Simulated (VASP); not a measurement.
# Hg3BRu (Pm-3m) in VASP: relaxation of cell and atoms with PBE

Aim: the relaxation of cell and atoms of Hg3BRu with PBE.

Program: VASP 6.6.1. These are calculated values, not measurements. Logs are shortened: lines on timing, memory, paths and dates and some standing lists are left out, and cuts for length are marked.

## Step 1: The cell of the first run

The structure is cubic, space group Pm-3m (No. 221). The conventional cell has a = 4.768 Å, b = 4.768 Å, c = 4.768 Å, α = 90.00°, β = 90.00°, γ = 90.00°. Around B (site symmetry m-3m) lie 12 Hg at 3.37 Å. Hg (site symmetry 4/mmm) is surrounded by 2 Ru at 2.38 Å. Ru (site symmetry m-3m) has 6 Hg at 2.38 Å as nearest neighbours.

The cell was built by a generator and needn't be a form met in nature.

## Step 2: Relaxation of cell and atoms, PBE (species swapped into the Lu3AlC type (Pm-3m, No. 221))

Input file INCAR:

```
SYSTEM = Hg3BRu
PREC = Accurate
ENCUT = 600
EDIFF = 1E-6
ISMEAR = 0
SIGMA = 0.1
LREAL = .FALSE.
LASPH = .TRUE.
NELM = 100
ALGO = Normal
ISIF = 3
LWAVE = .FALSE.
LCHARG = .FALSE.
GGA = PE
IBRION = 2
NSW = 90
EDIFFG = -0.04
```

Input file KPOINTS:

```
regular mesh
0
G
  4 4 4
  0 0 0
```

Input file POSCAR:

```
Hg3BRu
1.0
    4.7682908900      0.0000000000      0.0000000000
    0.0000000000      4.7682908900      0.0000000000
    0.0000000000      0.0000000000      4.7682908900
B Hg Ru
1 3 1
Direct
    0.5000000000      0.5000000000      0.5000000000
    0.5000000000      0.0000000000      0.0000000000
    0.0000000000      0.5000000000      0.0000000000
    0.0000000000      0.0000000000      0.5000000000
    0.0000000000      0.0000000000      0.0000000000
```

Potentials or basis: VASP PAW PBE potentials, release 64 (B, Hg, Ru_pv).

Command:

```bash
$ cat potpaw_PBE.64/B/POTCAR potpaw_PBE.64/Hg/POTCAR potpaw_PBE.64/Ru_pv/POTCAR > POTCAR
$ mpirun -np 1 vasp_std > vasp.out
```

OUTCAR:

```text
SYSTEM = Hg3BRu
   PREC = Accurate
   ENCUT = 600
   EDIFF = 1E-6
   ISMEAR = 0
   LREAL = .FALSE.
   LASPH = .TRUE.
   NELM = 100
   ISIF = 3
   GGA = PE
   IBRION = 2
   NSW = 90
   EDIFFG = -0.04

 ion  position               nearest neighbor table
   1  0.500  0.500  0.500-
   2  0.500  0.000  0.000-   5 2.38   5 2.38   3 3.37   4 3.37   3 3.37   3 3.37   4 3.37   4 3.37
                             4 3.37   3 3.37
   3  0.000  0.500  0.000-   5 2.38   5 2.38   2 3.37   4 3.37   2 3.37   4 3.37   4 3.37   4 3.37
                             2 3.37   2 3.37
   4  0.000  0.000  0.500-   5 2.38   5 2.38   2 3.37   2 3.37   3 3.37   3 3.37   3 3.37   3 3.37
                             2 3.37   2 3.37
   5  0.000  0.000  0.000-   2 2.38   3 2.38   4 2.38   4 2.38   3 2.38   2 2.38

  LATTYP: Found a simple cubic cell.
 ALAT       =     4.7682908900

  Lattice vectors:

 A1 = (   4.7682908900,   0.0000000000,   0.0000000000)
 A2 = (   0.0000000000,   4.7682908900,   0.0000000000)
 A3 = (   0.0000000000,   0.0000000000,   4.7682908900)

Analysis of symmetry for initial positions (statically):
=====================================================================
 Subroutine PRICEL returns:
 Original cell was already a primitive cell.

 Routine SETGRP: Setting up the symmetry group for a
 simple cubic supercell.

 Subroutine GETGRP returns: Found 48 space group operations
 (whereof 48 operations were pure point group operations)
 out of a pool of 48 trial point group operations.

The static configuration has the point symmetry O_h .

Analysis of symmetry for dynamics (positions and initial velocities):
=====================================================================
 Subroutine PRICEL returns:
 Original cell was already a primitive cell.

 Routine SETGRP: Setting up the symmetry group for a
 simple cubic supercell.

 Subroutine GETGRP returns: Found 48 space group operations
 (whereof 48 operations were pure point group operations)
 out of a pool of 48 trial point group operations.

The dynamic configuration has the point symmetry O_h .

 Subroutine INISYM returns: Found 48 space group operations
 (whereof 48 operations are pure point group operations),
 and found     1 'primitive' translations

----------------------------------------------------------------------------------------

                                     Primitive cell

  volume of cell :     108.4147

  direct lattice vectors                    reciprocal lattice vectors
     4.768290890  0.000000000  0.000000000     0.209718749  0.000000000  0.000000000
     0.000000000  4.768290890  0.000000000     0.000000000  0.209718749  0.000000000
     0.000000000  0.000000000  4.768290890     0.000000000  0.000000000  0.209718749

  length of vectors
     4.768290890  4.768290890  4.768290890     0.209718749  0.209718749  0.209718749

  position of ions in fractional coordinates (direct lattice)
     0.500000000  0.500000000  0.500000000
     0.500000000  0.000000000  0.000000000
     0.000000000  0.500000000  0.000000000
     0.000000000  0.000000000  0.500000000
     0.000000000  0.000000000  0.000000000

  ion indices of the primitive-cell ions
   primitive index   ion index
                 1           1
                 2           2
                 3           3
                 4           4
                 5           5

----------------------------------------------------------------------------------------

 KPOINTS: regular mesh

Automatic generation of k-mesh.
 Grid dimensions read from file:
 generate k-points for:    4    4    4

 Generating k-lattice:

  Cartesian coordinates                     Fractional coordinates (reciprocal lattice)
     0.052429687  0.000000000  0.000000000     0.250000000  0.000000000  0.000000000
     0.000000000  0.052429687  0.000000000     0.000000000  0.250000000  0.000000000
     0.000000000  0.000000000  0.052429687     0.000000000  0.000000000  0.250000000

  Length of vectors
     0.052429687  0.052429687  0.052429687

  Shift w.r.t. Gamma in fractional coordinates (k-lattice)
     0.000000000  0.000000000  0.000000000

 Subroutine IBZKPT returns following result:
 ===========================================

 Found     10 irreducible k-points:

 Following reciprocal coordinates:
            Coordinates               Weight
  0.000000  0.000000  0.000000      1.000000
  0.250000  0.000000  0.000000      6.000000
  0.500000  0.000000  0.000000      3.000000
  0.250000  0.250000  0.000000     12.000000
  0.500000  0.250000  0.000000     12.000000
  0.500000  0.500000  0.000000      3.000000
  0.250000  0.250000  0.250000      8.000000
  0.500000  0.250000  0.250000     12.000000
  0.500000  0.500000  0.250000      6.000000
  0.500000  0.500000  0.500000      1.000000
   k-points           NKPTS =     10   k-points in BZ     NKDIM =     10   number of bands    NBANDS=     31
   number of dos      NEDOS =    301   number of ions     NIONS =      5
   total plane-waves  NPLWV =  64000
   dimension x,y,z NGX =    40 NGY =   40 NGZ =   40
   dimension x,y,z NGXF=    80 NGYF=   80 NGZF=   80
   ions per type =               1   3   1
   NGX,Y,Z   is equivalent  to a cutoff of  13.95, 13.95, 13.95 a.u.
   NGXF,Y,Z  is equivalent  to a cutoff of  27.89, 27.89, 27.89 a.u.
 SYSTEM =  Hg3BRu
   PREC   = accura    normal or accurate (medium, high low for compatibility)
   ISTART =      0    job   : 0-new  1-cont  2-samecut
   ICHARG =      2    charge: 1-file 2-atom 10-const
   ISPIN  =      1    spin polarized calculation?
   LNONCOLLINEAR =      F non collinear calculations
   LSORBIT =      F    spin-orbit coupling
   LASPH  =      T    aspherical Exc in radial PAW
   ENCUT  =  600.0 eV  44.10 Ry    6.64 a.u.   9.52  9.52  9.52*2*pi/ulx,y,z
   NELM   =    100;   NELMIN=  2; NELMDL= -5     # of ELM steps
   EDIFF  = 0.1E-05   stopping-criterion for ELM
   LREAL  =      F    real-space projection
   EDIFFG = -.4E-01   stopping-criterion for IOM
   NSW    =     90    number of steps for IOM
   IBRION =      2    ionic relax: 0-MD 1-quasi-New 2-CG
   NFREE  =      1    steps in history (QN), initial steepest desc. (CG)
   ISIF   =      3    stress and relaxation
   ISYM   =      2    0-nonsym 1-usesym 2-fastsym
   POTIM  = 0.5000    time-step for ionic-motion
   TEBEG  =    0.0;   TEEND  =   0.0 temperature during run
   PSTRESS=    0.0 pullay stress
   NELECT =      53.0000    total number of electrons
   NUPDOWN=      -1.0000    fix difference up-down
   EMIN   =  10.00;   EMAX   =-10.00  energy-range for DOS
   EFERMI =   0.00;   METHOD = LEGACY
   ISMEAR =     0;   SIGMA  =   0.10  broadening in eV -4-tet -1-fermi 0-gaus
   EFERMI_NEDOS =   21; number of points for ismear=-14 and -15
   IALGO  =     38    algorithm
   IMIX   =      4    mixing-type and parameters
     AMIX     =   0.40;   BMIX     =  1.00
     AMIX_MAG =   1.60;   BMIX_MAG =  1.00
  volume/ion in A,a.u.               =      21.68       146.32
  Fermi-wavevector in a.u.,A,eV,Ry     =   1.289647  2.437079 22.629051  1.663188
  Thomas-Fermi vector in A             =   2.421527
   LORBIT       =      0    0 simple, 1 ext, 2 COOP (PROOUT), +10 PAW based schemes
   GGA     = PE    functional components
   LHFCALC =     F    Hartree Fock is set to
   AEXX    =    0.0000 exact exchange contribution
   IVDW    =     0    specifies the selected vdW correction
   LEPSILON=     F    determine dielectric tensor
   LRPA    =     F    only Hartree local field effects (RPA)
 conjugate gradient relaxation of ions
 non-spin polarized calculation
 Gauss-broadening in eV      SIGMA  =   0.10
  energy-cutoff  :      600.00
  volume of cell :      108.41
 maximum number of plane-waves:      3695
 NGX is ok and might be reduce to    40
   NGX = 19   NGY = 19   NGZ = 19

--------------------------------------- Ionic step        1  -------------------------------------------

 number of electron      53.0000007 magnetization

 Free energy of the ion-electron system (eV)
  ---------------------------------------------------
  ext. energy  EPLUGINS =         0.00000000
  ---------------------------------------------------
  free energy    TOTEN  =        -6.70040240 eV

  energy without entropy =       -6.67257101  energy(sigma->0) =       -6.68648671

 E-fermi :   3.2176     XC(G=0): -10.4215

 val. band max:        2.9700024187   @ k =   0.5000   0.5000   0.5000
 cond. band min:       3.2624359894   @ k =   0.5000   0.0000   0.0000
 fundamental gap:      0.2924335707
 Fermi energy:         3.2176091378

 k-point     1 :       0.0000    0.0000    0.0000
  band No.  band energies     occupation
      1     -38.9590      2.00000
      2     -38.9590      2.00000
      3     -38.9590      2.00000
      4      -5.9242      2.00000
      5      -5.3996      2.00000
      6      -5.3996      2.00000
[... 23 lines left out ...]
     30       6.0113      0.00000
     31       6.0113      0.00000
[... 365 lines left out ...]
 POSITION                                       TOTAL-FORCE (eV/Angst)
 -----------------------------------------------------------------------------------
      2.77436      2.77436      2.77436        -0.000000      0.000000      0.000000
      2.77436      0.00000      0.00000         0.000000      0.000000      0.000000
     -0.00000      2.77436      0.00000         0.000000     -0.000000      0.000000
     -0.00000      0.00000      2.77436         0.000000      0.000000      0.000000
      0.00000      0.00000      0.00000        -0.000000      0.000000      0.000000
 -----------------------------------------------------------------------------------
    total drift:                               -0.000000      0.000000     -0.000000

  FREE ENERGIE OF THE ION-ELECTRON SYSTEM (eV)
  ---------------------------------------------------
  free  energy   TOTEN  =        -8.2139026854 eV

  energy  without entropy=       -8.1865364983  energy(sigma->0) =       -8.20021959

--------------------------------------- Ionic step        3  -------------------------------------------

 number of electron      52.9999985 magnetization

 Free energy of the ion-electron system (eV)
  ---------------------------------------------------
  ext. energy  EPLUGINS =         0.00000000
  ---------------------------------------------------
  free energy    TOTEN  =        -8.72353508 eV

  energy without entropy =       -8.69925460  energy(sigma->0) =       -8.71139484

 E-fermi :   1.1791     XC(G=0):  -9.0943

 val. band max:        0.9975448592   @ k =   0.2500   0.2500   0.2500
 cond. band min:       1.1796609881   @ k =   0.5000   0.2500   0.2500
 fundamental gap:      0.1821161289
 Fermi energy:         1.1791197589

 k-point     1 :       0.0000    0.0000    0.0000
  band No.  band energies     occupation
      1     -40.4669      2.00000
      2     -40.4669      2.00000
      3     -40.4669      2.00000
      4      -6.3822      2.00000
      5      -5.8318      2.00000
      6      -5.8318      2.00000
[... 23 lines left out ...]
     30       3.4915      0.00000
     31       3.4915      0.00000
[... 317 lines left out ...]
 VOLUME and BASIS-vectors are now :
 -----------------------------------------------------------------------------
  energy-cutoff  :      600.00
  volume of cell :      142.31
      direct lattice vectors                 reciprocal lattice vectors
     5.220881259  0.000000000  0.000000000     0.191538545  0.000000000  0.000000000
    -0.000000000  5.220881259  0.000000000    -0.000000000  0.191538545 -0.000000000
    -0.000000000  0.000000000  5.220881259    -0.000000000 -0.000000000  0.191538545

 POSITION                                       TOTAL-FORCE (eV/Angst)
 -----------------------------------------------------------------------------------
      2.61044      2.61044      2.61044        -0.000000      0.000000      0.000000
      2.61044      0.00000      0.00000         0.000000      0.000000      0.000000
     -0.00000      2.61044      0.00000         0.000000     -0.000000      0.000000
     -0.00000      0.00000      2.61044         0.000000      0.000000      0.000000
      0.00000      0.00000      0.00000        -0.000000      0.000000      0.000000
 -----------------------------------------------------------------------------------
    total drift:                                0.000000      0.000000     -0.000000

  FREE ENERGIE OF THE ION-ELECTRON SYSTEM (eV)
  ---------------------------------------------------
  free  energy   TOTEN  =        -8.7235350845 eV

  energy  without entropy=       -8.6992545953  energy(sigma->0) =       -8.71139484

 reached required accuracy - stopping structural energy minimisation
```

Run time: 3.9 min. Hardware: 1 thread of Intel Xeon Platinum 8375C at 2.90GHz (Ice Lake), shared host; peak memory 0.27 GiB.

What came out:

| Quantity | Value |
| --- | --- |
| Free energy | -8.7235 eV |
| Relaxed volume | 28.46 Å³/atom |
| Relaxed cell | a = 5.221 Å, b = 5.221 Å, c = 5.221 Å, α = 90.00°, β = 90.00°, γ = 90.00° |
| Space group after relaxing (to 0.05 Å) | Pm-3m (No. 221) |
| Energy gained by relaxing | 404.6 meV/atom |
| Ionic steps | 3 |
| Pressure after relaxing | -0.2 GPa |
| Band gap on the k mesh | none (metal or under the smearing width) |

Step by step:
| step | energy change (eV) | largest force (eV/Å) | pressure (GPa) | volume (Å³) |
| --- | --- | --- | --- | --- |
| 1 | 0.0000 | 0.0000 | 25.07 | 108.41 |
| 2 | -1.5135 | 0.0000 | -4.76 | 170.83 |
| 3 | -2.0231 | 0.0000 | -0.20 | 142.31 |

Final structure:
```
B Hg Ru
1.0
     5.22088    0.00000    0.00000
     0.00000    5.22088    0.00000
     0.00000    0.00000    5.22088
B Hg Ru
1 3 1
Direct
  0.50000 0.50000 0.50000
  0.50000 0.00000 0.00000
  0.00000 0.50000 0.00000
  0.00000 0.00000 0.50000
  0.00000 0.00000 0.00000
```

Levels at points of the mesh, in eV from the Fermi level:
```
           k point  band 22  band 23  band 24  band 25  band 26  band 27  band 28  band 29  band 30  band 31
(0.00, 0.00, 0.00)    -2.68    -0.43    -0.43    -0.43     0.03     0.03     0.03     2.31     2.31     2.31
(0.50, 0.00, 0.00)    -2.66    -1.36    -0.63    -0.63     0.02     0.52     0.52     1.00     1.94     1.94
(0.50, 0.50, 0.00)    -3.46    -1.45    -1.40    -1.36    -0.57    -0.57     0.85     0.85     2.96     4.93
(0.50, 0.50, 0.50)    -2.68    -1.93    -1.93    -1.93    -1.89    -1.47    -1.47     0.09     0.09     0.09
```

Caveat: the volume moved by over 15 % at a fixed basis, so the end points are rough. Spin-orbit coupling is left out, which matters for the levels of Hg.
